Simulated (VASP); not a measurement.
VASP input:

### POSCAR
```
MgO
1
    0.0000000000     2.1050000000     2.1050000000
    2.1050000000     0.0000000000     2.1050000000
    2.1050000000     2.1050000000     0.0000000000
Mg O
1 1
Direct
  0.0000000000   0.0000000000   0.0000000000
  0.5000000000   0.5000000000   0.5000000000
```

**KPOINTS**
```
Automatic mesh
0
Gamma
8 8 8
0 0 0
```

**INCAR**
```
SYSTEM = MgO
PREC = Accurate
ENCUT = 300
EDIFF = 1E-6
NELM = 100
ALGO = Normal
LREAL = .FALSE.
LASPH = .TRUE.
ISMEAR = 0
SIGMA = 0.05
GGA = PE
LWAVE = .FALSE.
LCHARG = .FALSE.
ISIF = 3
IBRION = 2
NSW = 40
EDIFFG = -0.01
```

POTCAR, in this order: Mg O (PBE.64 set). Program: vasp_std.

Output of the run:

standard output:
```
...
DAV:   9    -0.120687139797E+02   -0.11187E-03   -0.39675E-04   648   0.155E-01    0.487E-02
DAV:  10    -0.120688269111E+02   -0.11293E-03   -0.13205E-04   472   0.113E-01    0.493E-03
DAV:  11    -0.120688267018E+02    0.20924E-06   -0.12208E-06   576   0.112E-02
   1 F= -.12068827E+02 E0= -.12068827E+02  d E =-.120688E+02
 bond charge predicted
       N       E                     dE             d eps       ncg     rms          rms(c)
DAV:   1    -0.156513473744E+02   -0.35825E+01   -0.10121E+02   464   0.108E+02    0.147E+01
DAV:   2    -0.116553449286E+02    0.39960E+01   -0.20116E+01   464   0.347E+01    0.258E+00
DAV:   3    -0.115904860171E+02    0.64859E-01   -0.33881E-01   496   0.591E+00    0.100E+00
DAV:   4    -0.115678871549E+02    0.22599E-01   -0.16922E-02   480   0.141E+00    0.179E-01
DAV:   5    -0.115678766263E+02    0.10529E-04   -0.90560E-04   520   0.236E-01    0.498E-02
DAV:   6    -0.115678450040E+02    0.31622E-04   -0.10146E-05   528   0.422E-02    0.432E-03
DAV:   7    -0.115678446751E+02    0.32890E-06   -0.32408E-06   424   0.147E-02
   2 F= -.11567845E+02 E0= -.11567845E+02  d E =0.500982E+00
 trial-energy change:    0.500982  1 .order    0.535237   -1.217182    2.287656
 bond charge predicted
       N       E                     dE             d eps       ncg     rms          rms(c)
DAV:   1    -0.140045550922E+02   -0.24367E+01   -0.39070E+01   464   0.595E+01    0.933E+00
DAV:   2    -0.123353014362E+02    0.16693E+01   -0.90846E+00   464   0.222E+01    0.106E+00
DAV:   3    -0.123151321488E+02    0.20169E-01   -0.63759E-02   488   0.245E+00    0.421E-01
DAV:   4    -0.123064635200E+02    0.86686E-02   -0.67492E-03   472   0.882E-01    0.687E-02
DAV:   5    -0.123064797135E+02   -0.16194E-04   -0.45015E-04   552   0.152E-01    0.289E-02
DAV:   6    -0.123064687857E+02    0.10928E-04   -0.29988E-05   472   0.384E-02    0.305E-03
DAV:   7    -0.123064692429E+02   -0.45720E-06   -0.64353E-07   328   0.845E-03
   3 F= -.12306469E+02 E0= -.12306469E+02  d E =-.237643E+00
 ZBRENT: interpolating
 bond charge predicted
       N       E                     dE             d eps       ncg     rms          rms(c)
DAV:   1    -0.123086268432E+02   -0.21581E-02   -0.33024E-02   464   0.177E+00    0.272E-01
DAV:   2    -0.123072317635E+02    0.13951E-02   -0.81351E-03   464   0.657E-01    0.316E-02
DAV:   3    -0.123072144953E+02    0.17268E-04   -0.52320E-05   512   0.776E-02    0.148E-02
DAV:   4    -0.123072090547E+02    0.54406E-05   -0.54921E-06   480   0.253E-02    0.253E-03
DAV:   5    -0.123072095916E+02   -0.53695E-06   -0.32100E-07   240   0.415E-03
   4 F= -.12307210E+02 E0= -.12307210E+02  d E =-.238383E+00
 ZBRENT: interpolating
 bond charge predicted
       N       E                     dE             d eps       ncg     rms          rms(c)
DAV:   1    -0.123073963860E+02   -0.18733E-03   -0.54358E-03   464   0.718E-01    0.110E-01
DAV:   2    -0.123071682068E+02    0.22818E-03   -0.13313E-03   464   0.266E-01    0.128E-02
DAV:   3    -0.123071646766E+02    0.35302E-05   -0.86688E-06   496   0.315E-02    0.596E-03
DAV:   4    -0.123071643285E+02    0.34817E-06   -0.88527E-07   256   0.102E-02
   5 F= -.12307164E+02 E0= -.12307164E+02  d E =-.238338E+00
 ZBRENT: accuracy reached
 bond charge predicted
       N       E                     dE             d eps       ncg     rms          rms(c)
DAV:   1    -0.123077786379E+02   -0.61396E-03   -0.15083E-02   464   0.119E+00    0.184E-01
DAV:   2    -0.123071390417E+02    0.63960E-03   -0.37045E-03   464   0.443E-01    0.213E-02
DAV:   3    -0.123071342695E+02    0.47721E-05   -0.23578E-05   496   0.520E-02    0.996E-03
DAV:   4    -0.123071291400E+02    0.51296E-05   -0.25080E-06   480   0.171E-02    0.168E-03
DAV:   5    -0.123071288002E+02    0.33979E-06   -0.14349E-07   240   0.277E-03
   6 F= -.12307129E+02 E0= -.12307129E+02  d E =0.355283E-04
 trial-energy change:    0.000036  1 .order    0.000036   -0.000240    0.000311
 bond charge predicted
       N       E                     dE             d eps       ncg     rms          rms(c)
DAV:   1    -0.123074227293E+02   -0.29359E-03   -0.48050E-03   464   0.676E-01    0.104E-01
DAV:   2    -0.123072203069E+02    0.20242E-03   -0.11831E-03   464   0.251E-01    0.121E-02
DAV:   3    -0.123072171187E+02    0.31882E-05   -0.76126E-06   496   0.296E-02    0.563E-03
DAV:   4    -0.123072168690E+02    0.24974E-06   -0.78687E-07   232   0.963E-03
   7 F= -.12307217E+02 E0= -.12307217E+02  d E =-.525405E-04
 reached required accuracy - stopping structural energy minimisation
```

### OUTCAR
```
------------------------ aborting loop because EDIFF is reached ----------------------------------------
  FORCE on cell =-STRESS in cart. coord.  units (eV):
  Direction    XX          YY          ZZ          XY          YZ          ZX
  --------------------------------------------------------------------------------------
  Total       -0.0003423     -0.0003423     -0.0003423      0.0000000      0.0000000      0.0000000
  in kB       -0.0329940     -0.0329940     -0.0329940      0.0000000      0.0000000      0.0000000
  external PRESSURE =      -0.0329940 kB  Pullay stress =       0.0000000 kB
  volume of cell :       16.62
      direct lattice vectors                 reciprocal lattice vectors
     0.000000000  2.025529743  2.025529743    -0.246849004  0.246849004  0.246849004
     2.025529743  0.000000000  2.025529743     0.246849004 -0.246849004  0.246849004
     2.025529743  2.025529743 -0.000000000     0.246849004  0.246849004 -0.246849004
  FREE ENERGIE OF THE ION-ELECTRON SYSTEM (eV)
  ---------------------------------------------------
  free  energy   TOTEN  =       -12.3072168690 eV

  energy  without entropy=      -12.3072168690  energy(sigma->0) =      -12.30721687

 reached required accuracy - stopping structural energy minimisation
```
(Selected blocks of OUTCAR.)

Task: Read input and log: which fault does this run have?
A) ENCUT is too low for a cell relaxation, so Pulay stress biases the volume
B) ALGO = VeryFast starts from random orbitals with almost no delay (NELMDL = -1)
C) LSORBIT needs the non-collinear program vasp_ncl
D) LEPSILON was set for a metal

Result: A, ENCUT is too low for a cell relaxation, so Pulay stress biases the volume. The run ends without an error. Against the sound run, the energy per atom (σ→0) falls by 0.198 eV/atom; the pressure is nearly the same; the band gap rises by 1.45 eV; the volume drops by 13 %.

To mend it, set ENCUT = 520.

The mended run (PBE GGA, plane waves, VASP's PBE PAW potentials (set 64)) converges, and its OSZICAR ends with
```
   3 F= -.11911126E+02 E0= -.11911126E+02  d E =-.634071E-02
```

The compound is MgO in the rock salt structure.
